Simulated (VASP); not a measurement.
A convergence study with VASP on TaC (rock salt): a few settings are varied, all else stays as given below, so the limit is that of these other settings. The cell's lengths are 1 % over those of the tabulated start and one atom is moved, so it is off equilibrium.

```xyz
2
Lattice="0.0000 2.2523 2.2523 2.2523 0.0000 2.2523 2.2523 2.2523 0.0000" Properties=species:S:1:pos:R:3 pbc="T T T"
Ta     0.0000     0.0000     0.0000
C      2.3129     2.2523     2.2523
```

These are PBEsol GGA, VASP's PBE PAW potentials (set 64) (plane waves; VASP) values and carry that method's errors. The last row used: 700 eV cut-off, 12×12×12 Γ-centred mesh, first-order Methfessel-Paxton smearing of 0.10 eV, potentials Ta_pv C.

```json
[
 {"setting": "ALGO = Normal, EDIFF = 1E-2", "E (eV/atom)": "-11.7316", "pressure (GPa)": "-11.90", "electronic steps": "9"},
 {"setting": "ALGO = Normal, EDIFF = 1E-3", "E (eV/atom)": "-11.7315", "pressure (GPa)": "-12.84", "electronic steps": "10"},
 {"setting": "ALGO = Normal, EDIFF = 1E-4", "E (eV/atom)": "-11.7315", "pressure (GPa)": "-12.60", "electronic steps": "11"},
 {"setting": "ALGO = Normal, EDIFF = 1E-5", "E (eV/atom)": "-11.7315", "pressure (GPa)": "-12.50", "electronic steps": "12"},
 {"setting": "ALGO = Normal, EDIFF = 1E-6", "E (eV/atom)": "-11.7315", "pressure (GPa)": "-12.53", "electronic steps": "13"},
 {"setting": "ALGO = Normal, EDIFF = 1E-8", "E (eV/atom)": "-11.7315", "pressure (GPa)": "-12.52", "electronic steps": "14"},
 {"setting": "ALGO = Normal, EDIFF = 1E-9", "E (eV/atom)": "-11.7315", "pressure (GPa)": "-12.53", "electronic steps": "16"},
 {"setting": "ALGO = Fast, EDIFF = 1E-2", "E (eV/atom)": "-11.7313", "pressure (GPa)": "-10.43", "electronic steps": "9"},
 {"setting": "ALGO = Fast, EDIFF = 1E-3", "E (eV/atom)": "-11.7314", "pressure (GPa)": "-12.74", "electronic steps": "11"},
 {"setting": "ALGO = Fast, EDIFF = 1E-4", "E (eV/atom)": "-11.7315", "pressure (GPa)": "-12.33", "electronic steps": "12"},
 {"setting": "ALGO = Fast, EDIFF = 1E-5", "E (eV/atom)": "-11.7315", "pressure (GPa)": "-12.47", "electronic steps": "14"},
 {"setting": "ALGO = Fast, EDIFF = 1E-6", "E (eV/atom)": "-11.7315", "pressure (GPa)": "-12.52", "electronic steps": "16"},
 {"setting": "ALGO = Fast, EDIFF = 1E-7", "E (eV/atom)": "-11.7315", "pressure (GPa)": "-12.53", "electronic steps": "18"},
 {"setting": "ALGO = Fast, EDIFF = 1E-8", "E (eV/atom)": "-11.7315", "pressure (GPa)": "-12.52", "electronic steps": "25"},
 {"setting": "ALGO = Fast, EDIFF = 1E-9", "E (eV/atom)": "-11.7315", "pressure (GPa)": "-12.53", "electronic steps": "33"},
 {"setting": "ALGO = All, EDIFF = 1E-2", "E (eV/atom)": "-11.7305", "pressure (GPa)": "-12.61", "electronic steps": "12"},
 {"setting": "ALGO = All, EDIFF = 1E-3", "E (eV/atom)": "-11.7313", "pressure (GPa)": "-12.47", "electronic steps": "14"},
 {"setting": "ALGO = All, EDIFF = 1E-4", "E (eV/atom)": "-11.7314", "pressure (GPa)": "-12.51", "electronic steps": "16"},
 {"setting": "ALGO = All, EDIFF = 1E-5", "E (eV/atom)": "-11.7315", "pressure (GPa)": "-12.54", "electronic steps": "19"},
 {"setting": "ALGO = All, EDIFF = 1E-6", "E (eV/atom)": "-11.7315", "pressure (GPa)": "-12.52", "electronic steps": "21"},
 {"setting": "ALGO = All, EDIFF = 1E-7", "E (eV/atom)": "-11.7315", "pressure (GPa)": "-12.53", "electronic steps": "24"},
 {"setting": "ALGO = All, EDIFF = 1E-8", "E (eV/atom)": "-11.7315", "pressure (GPa)": "-12.53", "electronic steps": "27"},
 {"setting": "ALGO = All, EDIFF = 1E-9", "E (eV/atom)": "-11.7315", "pressure (GPa)": "-12.53", "electronic steps": "30"}
]
```

Left out are rungs that failed or repeat a setting and relaxations that didn't move; long series are thinned to 24 rows.

The compound is TaC in the rock salt structure. The cell was not relaxed at this level, it is distorted from the ideal structure. The electron count is odd and the run is not spin-polarised, which forces a metal.
